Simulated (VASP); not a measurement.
# SrTiO3 (P4/mmm) in VASP: a series of runs, part 2 of 2

VASP 6.6.1. Earlier steps stand in the parts before.

**3. Single point, PBEsol**

Contents of INCAR:

```
SYSTEM = SrTiO3
ALGO     = Normal         ! electronic algorithm
EDIFF    = 1E-6           ! SCF threshold, eV
ENCUT    = 600            ! plane-wave cutoff, eV
GGA      = PS             ! functional
GGA_COMPAT= .False.      
ISIF     = 2              ! what is computed and relaxed
ISMEAR   = 0              ! smearing method
LASPH    = .True.         ! aspherical terms in the spheres
LCHARG   = .True.         ! write CHGCAR
LELF     = .True.         ! ELF
LREAL    = .False.        ! projectors in reciprocal space
LVHAR    = .True.       
LWAVE    = .False.        ! write WAVECAR
NBANDS   = 28             ! bands
NELM     = 120            ! most SCF steps
PREC     = Accurate       ! precision mode
SIGMA    = 0.02           ! smearing width, eV
```

Contents of KPOINTS:

```
k-points
0
Gamma
  8 8 8
  0 0 0
```

Contents of POSCAR:

```
SrTiO3
1.0
    4.0106576171      0.0000000000      0.0000000000
    0.0000000000      4.0106576171      0.0000000000
    0.0000000000      0.0000000000      3.7985801259
Sr O Ti
1 3 1
Direct
    0.0000000000      0.0000000000      0.0000000000
    0.5000000000      0.5000000000      0.0000000000
    0.0000000000      0.5000000000      0.5000000000
    0.5000000000      0.0000000000      0.5000000000
    0.5000000000      0.5000000000      0.5000000000
```

Potentials or basis: VASP PAW PBE potentials, release 64 (Sr_sv, O, Ti_sv).

Started as:

```bash
$ cat potpaw_PBE.64/Sr_sv/POTCAR potpaw_PBE.64/O/POTCAR potpaw_PBE.64/Ti_sv/POTCAR > POTCAR
$ mpirun -np 1 vasp_std > vasp.out
```

It took 3.1 min on 1 thread of Intel Xeon 8481C, shared host; peak memory 0.3 GiB.

The run converged. Its results:

- Free energy: -41.9044 eV
- Pressure: -5.0 GPa
- Band gap on the k mesh: 1.68 eV (least direct gap 2.04 eV)

Stress tensor (GPa, compression positive):
```
-9.21  0.00  0.00
 0.00 -9.21  0.00
 0.00  0.00  3.46
```

Levels at points of the mesh, in eV from the valence-band top:
```csv
k point,band 16,band 17,band 18,band 19,band 20,band 21,band 22,band 23,band 24,band 25
"(0.00, 0.00, 0.00)",-1.22,-1.03,-0.41,-0.41,-0.36,1.68,1.78,1.78,3.94,4.29
"(0.50, 0.00, 0.00)",-2.21,-2.10,-1.97,-0.74,-0.73,1.92,3.47,3.48,4.21,6.24
"(0.50, 0.50, 0.00)",-2.57,-1.80,-1.80,-1.73,-0.23,3.49,3.49,3.88,5.47,7.58
"(0.00, 0.00, 0.50)",-2.74,-2.41,-1.99,-0.81,-0.81,1.89,3.95,3.98,3.98,6.43
"(0.50, 0.00, 0.50)",-2.79,-1.79,-1.49,-1.49,-0.10,3.48,3.99,4.24,4.88,7.70
"(0.50, 0.50, 0.50)",-3.87,-3.44,-0.10,0.00,0.00,4.11,4.43,4.43,6.58,6.79
```

Caveat: the stress differs along the axes, from -9 to 3 GPa; the PAW data sets were made with another functional, which shifts forces and pressure a little.

**4. Single point, PBEsol**

This run uses another cell than the first one, of 12.31 Å³/atom.

Contents of INCAR:

```
SYSTEM = SrTiO3
PREC = Accurate
ENCUT = 600
EDIFF = 1E-6
ISMEAR = 0
SIGMA = 0.02
LREAL = .FALSE.
LASPH = .TRUE.
NELM = 120
ALGO = Normal
ISIF = 2
LWAVE = .FALSE.
LCHARG = .FALSE.
GGA = PS
NBANDS = 28
GGA_COMPAT = .FALSE.
```

Contents of KPOINTS:

```
Automatic mesh
0
G
  8 8 8
  0 0 0
```

POSCAR: that of step 3 with these lines changed.

```diff
@@ -4,3 +4,3 @@
     0.0000000000      4.0106576171      0.0000000000
-    0.0000000000      0.0000000000      3.7985801259
+    0.0000000000      0.0000000000      3.8276160987
 Sr O Ti
```

Potentials or basis: VASP PAW PBE potentials, release 64 (Sr_sv, O, Ti_sv).

Started as:

```bash
$ cat potpaw_PBE.64/Sr_sv/POTCAR potpaw_PBE.64/O/POTCAR potpaw_PBE.64/Ti_sv/POTCAR > POTCAR
$ mpirun -np 1 vasp_std > vasp.out
```

OUTCAR:

```text
SYSTEM = SrTiO3
   PREC = Accurate
   ENCUT = 600
   EDIFF = 1E-6
   ISMEAR = 0
   LREAL = .FALSE.
   LASPH = .TRUE.
   NELM = 120
   ISIF = 2
   GGA = PS

 ion  position               nearest neighbor table
   1  0.000  0.000  0.000-   3 2.77   4 2.77   3 2.77   4 2.77   3 2.77   3 2.77   4 2.77   4 2.77
                             2 2.84   2 2.84   2 2.84   2 2.84   5 3.42   5 3.42   5 3.42   5 3.42
   2  0.500  0.500  0.000-   5 1.91   5 1.91   1 2.84   1 2.84   1 2.84   1 2.84
   3  0.000  0.500  0.500-   5 2.01   5 2.01   1 2.77   1 2.77   1 2.77   1 2.77
   4  0.500  0.000  0.500-   5 2.01   5 2.01   1 2.77   1 2.77   1 2.77   1 2.77
[... 952 lines left out ...]
  Total       -3.7839593     -3.7839593      0.1977520      0.0000000      0.0000000      0.0000000
  in kB      -98.4685386    -98.4685386      5.1460254      0.0000000      0.0000000      0.0000000
  external PRESSURE =     -63.9303506 kB  Pullay stress =       0.0000000 kB

 VOLUME and BASIS-vectors are now :
 -----------------------------------------------------------------------------
  energy-cutoff  :      600.00
  volume of cell :       61.57
      direct lattice vectors                 reciprocal lattice vectors
     4.010657617  0.000000000  0.000000000     0.249335669  0.000000000  0.000000000
     0.000000000  4.010657617  0.000000000     0.000000000  0.249335669  0.000000000
     0.000000000  0.000000000  3.827616099     0.000000000  0.000000000  0.261259221

 POSITION                                       TOTAL-FORCE (eV/Angst)
 -----------------------------------------------------------------------------------
      0.00000      0.00000      0.00000         0.000000      0.000000      0.000000
      2.00533      2.00533      0.00000         0.000000      0.000000      0.000000
      0.00000      2.00533      1.91381         0.000000      0.000000      0.000000
      2.00533      0.00000      1.91381         0.000000      0.000000      0.000000
      2.00533      2.00533      1.91381         0.000000      0.000000      0.000000
 -----------------------------------------------------------------------------------
    total drift:                                0.000000     -0.000000     -0.000000

  FREE ENERGIE OF THE ION-ELECTRON SYSTEM (eV)
  ---------------------------------------------------
  free  energy   TOTEN  =       -41.9110470451 eV

  energy  without entropy=      -41.9110470451  energy(sigma->0) =      -41.91104705
```

It took 2.4 min on 1 thread of Intel Xeon 8481C, shared host; peak memory 0.29 GiB.

Results:

| Property | Result |
| --- | --- |
| Free energy | -41.9110 eV |
| Pressure | -6.4 GPa |
| Band gap on the k mesh | 1.68 eV (least direct gap 2.04 eV) |

Stress tensor (GPa, compression positive):
```
-9.85  0.00  0.00
 0.00 -9.85  0.00
 0.00  0.00  0.51
```

Levels at points of the mesh, in eV from the valence-band top:
```
           k point  band 17  band 18  band 19  band 20  band 21  band 22  band 23  band 24
(0.00, 0.00, 0.00)    -1.03    -0.41    -0.41    -0.37     1.68     1.76     1.76     3.91
(0.50, 0.00, 0.00)    -2.12    -1.94    -0.75    -0.73     1.90     3.45     3.46     4.16
(0.50, 0.50, 0.00)    -1.76    -1.76    -1.75    -0.21     3.47     3.47     3.87     5.34
(0.00, 0.00, 0.50)    -2.41    -1.96    -0.80    -0.80     1.88     3.89     3.89     3.92
(0.50, 0.00, 0.50)    -1.79    -1.50    -1.50    -0.10     3.46     3.89     4.17     4.84
(0.50, 0.50, 0.50)    -3.46    -0.09     0.00     0.00     4.09     4.36     4.36     6.57
```

Caveat: the stress differs along the axes, from -10 to 1 GPa; the PAW data sets were made with another functional, which shifts forces and pressure a little.

**5. The runs side by side**

| cell | k mesh | smearing | gap on the mesh (eV) | pressure (GPa) |
| --- | --- | --- | --- | --- |
| a = 4.011, b = 4.011, c = 3.799 Å, 5 atoms | 4 × 4 × 6 | gaussian 0.1 eV | 1.67 | -5.0 |
| a = 4.011, b = 4.011, c = 3.799 Å, 5 atoms | 8 × 8 × 8 | gaussian 0.02 eV | 1.68 | -5.0 |
| a = 4.011, b = 4.011, c = 3.828 Å, 5 atoms | 8 × 8 × 8 | gaussian 0.02 eV | 1.68 | -6.4 |

Alike in all rows: task single point; level PBEsol; potentials or basis VASP PAW PBE potentials, release 64 (Sr_sv, O, Ti_sv); no spin polarisation; cutoff (eV) 600.

Caveats: the PAW data sets were made with another functional, which shifts forces and pressure a little; the stress differs along the axes, from -9 to 3 GPa (at least some runs); the stress differs along the axes, from -10 to 1 GPa (at least some runs).

Absolute energies hang on the potentials; compare differences alone.
